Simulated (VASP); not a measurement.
Output of a VASP run:

OSZICAR:
```
       N       E                     dE             d eps       ncg     rms          rms(c)
DAV:   1     0.615457766262E+03    0.61546E+03   -0.18534E+04 11028   0.547E+02
DAV:   2     0.544760047401E+02   -0.56098E+03   -0.48820E+03  9028   0.181E+02
DAV:   3    -0.466122362469E+02   -0.10109E+03   -0.85569E+02  9758   0.691E+01
DAV:   4    -0.517622877977E+02   -0.51501E+01   -0.50811E+01 10672   0.183E+01
DAV:   5    -0.518557324898E+02   -0.93445E-01   -0.93396E-01 10552   0.256E+00    0.338E+01
DAV:   6    -0.502513308397E+02    0.16044E+01   -0.14421E+01 12282   0.556E+01    0.176E+01
DAV:   7    -0.452153287943E+02    0.50360E+01   -0.73163E+00 12360   0.387E+01    0.917E+00
DAV:   8    -0.456522447186E+02   -0.43692E+00   -0.17793E+00 13464   0.562E+00    0.845E+00
DAV:   9    -0.451264319180E+02    0.52581E+00   -0.69491E-01 13434   0.537E+00    0.210E+00
DAV:  10    -0.450948692751E+02    0.31563E-01   -0.65633E-02 13448   0.262E+00    0.328E-01
DAV:  11    -0.450951253489E+02   -0.25607E-03   -0.14021E-02 13506   0.549E-01    0.165E-01
DAV:  12    -0.450952083325E+02   -0.82984E-04   -0.82363E-04 10480   0.747E-02    0.823E-02
DAV:  13    -0.450952594357E+02   -0.51103E-04   -0.53209E-05 14092   0.652E-02    0.419E-02
DAV:  14    -0.450952651508E+02   -0.57151E-05   -0.35535E-05 11416   0.299E-02    0.226E-02
DAV:  15    -0.450952654014E+02   -0.25055E-06   -0.28191E-06 13546   0.141E-02    0.606E-03
DAV:  16    -0.450952651933E+02    0.20801E-06   -0.11158E-06 12240   0.386E-03    0.223E-03
DAV:  17    -0.450952651521E+02    0.41279E-07   -0.66614E-08  8850   0.121E-03
   1 F= -.45095265E+02 E0= -.45095265E+02  d E =-.740704E-49
 imaginary and real dielectric function
```

### OUTCAR
```
------------------------ aborting loop because EDIFF is reached ----------------------------------------
  FORCE on cell =-STRESS in cart. coord.  units (eV):
  Direction    XX          YY          ZZ          XY          YZ          ZX
  --------------------------------------------------------------------------------------
  Total        0.0245396      0.0245396      0.0245396      0.0000000      0.0000000      0.0000000
  in kB        0.2628025      0.2628025      0.2628025      0.0000000      0.0000000      0.0000000
  external PRESSURE =       0.2628025 kB  Pullay stress =       0.0000000 kB
  volume of cell :      149.61
      direct lattice vectors                 reciprocal lattice vectors
     5.308634654  0.000000000  0.000000000     0.188372353  0.000000000  0.000000000
     0.000000000  5.308634654  0.000000000     0.000000000  0.188372353  0.000000000
     0.000000000  0.000000000  5.308634654     0.000000000  0.000000000  0.188372353
 POSITION                                       TOTAL-FORCE (eV/Angst)
 -----------------------------------------------------------------------------------
      0.00000      0.00000      0.00000         0.000000      0.000000      0.000000
      2.65432      0.00000      0.00000         0.000000     -0.000000      0.000000
      0.00000      0.00000      2.65432         0.000000      0.000000      0.000000
      0.00000      2.65432      0.00000         0.000000     -0.000000      0.000000
      1.27192      1.27192      1.27192        -0.009561     -0.009561     -0.009561
      1.27192      4.03672      4.03672        -0.009561      0.009561      0.009561
      4.03672      1.27192      4.03672         0.009561     -0.009561      0.009561
      4.03672      4.03672      1.27192         0.009561      0.009561     -0.009561
 -----------------------------------------------------------------------------------
    total drift:                               -0.000000     -0.000000     -0.000000
  FREE ENERGIE OF THE ION-ELECTRON SYSTEM (eV)
  ---------------------------------------------------
  free  energy   TOTEN  =       -45.0952651521 eV

  energy  without entropy=      -45.0952651521  energy(sigma->0) =      -45.09526515

 plasma frequency squared (from intraband transitions) (eV^2)
  --------------------------------------------------------------------------------------
       0.000      -0.000       0.000
      -0.000       0.000      -0.000
      -0.000      -0.000       0.000

 plasma frequency squared (from interband transitions, int dw w eps(2)(w)) (eV^2)
  --------------------------------------------------------------------------------------
     375.211       0.000       0.000      -0.000       0.000       0.000
       0.000       0.000     375.211       0.000      -0.000      -0.000
       0.000      -0.000      -0.000       0.000     375.211       0.000
```
(Selected blocks of OUTCAR.)

### POSCAR
```
VCu3S4
1
    5.3086346541    -0.0000000000    -0.0000000000
   -0.0000000000     5.3086346541     0.0000000000
    0.0000000000    -0.0000000000     5.3086346541
V Cu S
1 3 4
Direct
  0.0000000000   0.0000000000   0.0000000000
  0.5000000000   0.0000000000   0.0000000000
  0.0000000000   0.0000000000   0.5000000000
  0.0000000000   0.5000000000   0.0000000000
  0.2395937114   0.2395937114   0.2395937114
  0.2395937114   0.7604062886   0.7604062886
  0.7604062886   0.2395937114   0.7604062886
  0.7604062886   0.7604062886   0.2395937114
```

**Question.** Reconstruct the remaining input files.

**Answer.** One answer among several that fit: the input of the run itself, PBEsol GGA, plane waves, VASP's PBE PAW potentials (set 64).

### KPOINTS
```
Automatic
0
Gamma
  8 8 8
0 0 0
```

### INCAR
```
ALGO = Normal
CSHIFT = 0.1
EDIFF = 1E-7
ENCUT = 400
GGA = PS
ISMEAR = 0
LASPH = .TRUE.
LCHARG = .FALSE.
LMAXMIX = 4
LOPTICS = .TRUE.
LREAL = .FALSE.
LWAVE = .FALSE.
NBANDS = 126
NEDOS = 1001
NELM = 100
PREC = Accurate
SIGMA = 0.01
SYSTEM = VCu3S4
```

POTCAR, in this order: V_sv Cu S (PBE.64 set). Program: vasp_std.

The compound is VCu3S4 in the sg215 structure. It was relaxed first. The run is not spin-polarised, so no magnetic state was tried.
